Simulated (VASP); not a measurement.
VASP ran on this input.

### INCAR
```
SYSTEM = HfS2
PREC = Accurate
ENCUT = 180
EDIFF = 1E-6
NELM = 100
ALGO = Normal
LREAL = .FALSE.
LASPH = .TRUE.
ISMEAR = 0
SIGMA = 0.05
GGA = PE
LMAXMIX = 6
LWAVE = .FALSE.
LCHARG = .FALSE.
ISIF = 3
IBRION = 2
NSW = 40
EDIFFG = -0.01
```

### POSCAR
```
HfS2
1
    1.8150000000    -3.1436720000     0.0000000000
    1.8150000000     3.1436720000     0.0000000000
    0.0000000000     0.0000000000     5.8500000000
Hf S
1 2
Direct
  0.0000000000   0.0000000000   0.0000000000
  0.3333330000   0.6666670000   0.2500000000
  0.6666670000   0.3333330000   0.7500000000
```

### KPOINTS
```
Automatic mesh
0
Gamma
6 6 4
0 0 0
```

POTCAR, in this order: Hf_pv S (PBE.64 set). Program: vasp_std.

The resulting files:

File standard output:
```
...
DAV:   7    -0.228731918816E+02   -0.39253E-05   -0.29229E-05   818   0.353E-02    0.275E-02
DAV:   8    -0.228731927861E+02   -0.90456E-06   -0.26452E-06   746   0.104E-02
   6 F= -.22873193E+02 E0= -.22873193E+02  d E =-.542216E-01
 ZBRENT: extrapolating
 bond charge predicted
       N       E                     dE             d eps       ncg     rms          rms(c)
DAV:   1    -0.228737250992E+02   -0.53322E-03   -0.91962E-02   720   0.175E+00    0.285E-01
DAV:   2    -0.228735081701E+02    0.21693E-03   -0.37692E-03   783   0.398E-01    0.187E-01
DAV:   3    -0.228734067725E+02    0.10140E-03   -0.14436E-04   923   0.842E-02    0.104E-01
DAV:   4    -0.228733593054E+02    0.47467E-04   -0.10737E-04   867   0.659E-02    0.421E-02
DAV:   5    -0.228733604378E+02   -0.11324E-05   -0.15961E-05   974   0.280E-02    0.233E-02
DAV:   6    -0.228733632231E+02   -0.27854E-05   -0.15989E-06   563   0.972E-03    0.493E-03
DAV:   7    -0.228733636562E+02   -0.43306E-06   -0.32984E-07   381   0.425E-03
   7 F= -.22873364E+02 E0= -.22873364E+02  d E =-.543925E-01
 bond charge predicted
       N       E                     dE             d eps       ncg     rms          rms(c)
DAV:   1    -0.228893384151E+02   -0.15975E-01   -0.86332E-01   720   0.652E+00    0.101E+00
DAV:   2    -0.228774100077E+02    0.11928E-01   -0.40963E-02   902   0.138E+00    0.448E-01
DAV:   3    -0.228754964108E+02    0.19136E-02   -0.47214E-03   977   0.405E-01    0.249E-01
DAV:   4    -0.228750401853E+02    0.45623E-03   -0.74999E-04   909   0.161E-01    0.142E-01
DAV:   5    -0.228749759458E+02    0.64240E-04   -0.15551E-04   916   0.824E-02    0.874E-02
DAV:   6    -0.228749744102E+02    0.15357E-05   -0.33138E-05   916   0.406E-02    0.200E-02
DAV:   7    -0.228749758676E+02   -0.14574E-05   -0.30825E-06   755   0.115E-02    0.123E-02
DAV:   8    -0.228749761212E+02   -0.25362E-06   -0.40934E-07   402   0.423E-03
   8 F= -.22874976E+02 E0= -.22874976E+02  d E =-.161247E-02
 trial-energy change:   -0.001612  1 .order   -0.001619   -0.005961    0.002722
 bond charge predicted
       N       E                     dE             d eps       ncg     rms          rms(c)
DAV:   1    -0.228768574786E+02   -0.18816E-02   -0.85457E-02   720   0.205E+00    0.320E-01
DAV:   2    -0.228756485248E+02    0.12090E-02   -0.41392E-03   902   0.435E-01    0.144E-01
DAV:   3    -0.228754642710E+02    0.18425E-03   -0.44440E-04   968   0.124E-01    0.777E-02
DAV:   4    -0.228754160232E+02    0.48248E-04   -0.81192E-05   909   0.528E-02    0.424E-02
DAV:   5    -0.228754089612E+02    0.70620E-05   -0.15056E-05   916   0.255E-02    0.271E-02
DAV:   6    -0.228754104714E+02   -0.15102E-05   -0.30574E-06   810   0.123E-02    0.682E-03
DAV:   7    -0.228754101419E+02    0.32952E-06   -0.28767E-07   416   0.367E-03
   9 F= -.22875410E+02 E0= -.22875410E+02  d E =-.204649E-02
 bond charge predicted
       N       E                     dE             d eps       ncg     rms          rms(c)
DAV:   1    -0.228790842554E+02   -0.36738E-02   -0.17308E-01   734   0.300E+00    0.146E+00
DAV:   2    -0.228756405321E+02    0.34437E-02   -0.12177E-02   909   0.704E-01    0.408E-01
DAV:   3    -0.228746478247E+02    0.99271E-03   -0.16092E-03   846   0.271E-01    0.206E-01
DAV:   4    -0.228744599644E+02    0.18786E-03   -0.40609E-04   916   0.146E-01    0.160E-01
DAV:   5    -0.228744418984E+02    0.18066E-04   -0.23709E-05   895   0.293E-02    0.787E-02
DAV:   6    -0.228744311200E+02    0.10778E-04   -0.46181E-06   902   0.132E-02    0.166E-02
DAV:   7    -0.228744325009E+02   -0.13809E-05   -0.39816E-07   402   0.395E-03    0.418E-03
DAV:   8    -0.228744319597E+02    0.54114E-06   -0.48165E-07   402   0.408E-03
  10 F= -.22874432E+02 E0= -.22874432E+02  d E =0.978182E-03
 trial-energy change:    0.000978  1 .order    0.000957   -0.001244    0.003159
 bond charge predicted
       N       E                     dE             d eps       ncg     rms          rms(c)
DAV:   1    -0.228779951834E+02   -0.35627E-02   -0.90723E-02   734   0.218E+00    0.105E+00
DAV:   2    -0.228760629667E+02    0.19322E-02   -0.63530E-03   909   0.509E-01    0.296E-01
DAV:   3    -0.228756078201E+02    0.45515E-03   -0.85061E-04   846   0.197E-01    0.150E-01
DAV:   4    -0.228755650030E+02    0.42817E-04   -0.20519E-04   930   0.104E-01    0.118E-01
DAV:   5    -0.228755742973E+02   -0.92944E-05   -0.13353E-05   895   0.217E-02    0.542E-02
DAV:   6    -0.228755811768E+02   -0.68795E-05   -0.25734E-06   837   0.970E-03    0.123E-02
DAV:   7    -0.228755800632E+02    0.11136E-05   -0.23218E-07   402   0.305E-03    0.308E-03
DAV:   8    -0.228755804971E+02   -0.43392E-06   -0.27563E-07   388   0.308E-03
  11 F= -.22875580E+02 E0= -.22875580E+02  d E =-.170355E-03
 reached required accuracy - stopping structural energy minimisation
```

**OUTCAR**
```
------------------------ aborting loop because EDIFF is reached ----------------------------------------
  FORCE on cell =-STRESS in cart. coord.  units (eV):
  Direction    XX          YY          ZZ          XY          YZ          ZX
  --------------------------------------------------------------------------------------
  Total        0.0044913      0.0044913     -0.0004679      0.0000000      0.0000000      0.0000000
  in kB        0.1204793      0.1204793     -0.0125525      0.0000000      0.0000000      0.0000000
  external PRESSURE =       0.0761354 kB  Pullay stress =       0.0000000 kB
  volume of cell :       59.73
      direct lattice vectors                 reciprocal lattice vectors
     1.766455374 -3.059590258  0.000000000     0.283052721 -0.163420575 -0.000000000
     1.766455374  3.059590258 -0.000000000     0.283052721  0.163420575  0.000000000
    -0.000000000 -0.000000000  5.525515919    -0.000000000  0.000000000  0.180978576
  FREE ENERGIE OF THE ION-ELECTRON SYSTEM (eV)
  ---------------------------------------------------
  free  energy   TOTEN  =       -22.8755804971 eV

  energy  without entropy=      -22.8755804971  energy(sigma->0) =      -22.87558050

 reached required accuracy - stopping structural energy minimisation
```
(Selected blocks of OUTCAR.)

**Question.** Read the log: what went wrong, and how is it fixed?

**Answer.** The cause: ENCUT is too low for a cell relaxation, so Pulay stress biases the volume. The run ends without an error. Against the sound run, the energy per atom (σ→0) increases by 0.014 eV/atom; the pressure goes up by 0.04 GPa; the band gap falls by 0.76 eV; the volume decreases by 21 %. To mend it, set ENCUT = 400.

The mended run (PBE GGA, plane waves, VASP's PBE PAW potentials (set 64)) converges, and its OSZICAR ends with
```
  17 F= -.22916131E+02 E0= -.22916131E+02  d E =-.131810E-03
```

The compound is HfS2 in the 1T layered structure.
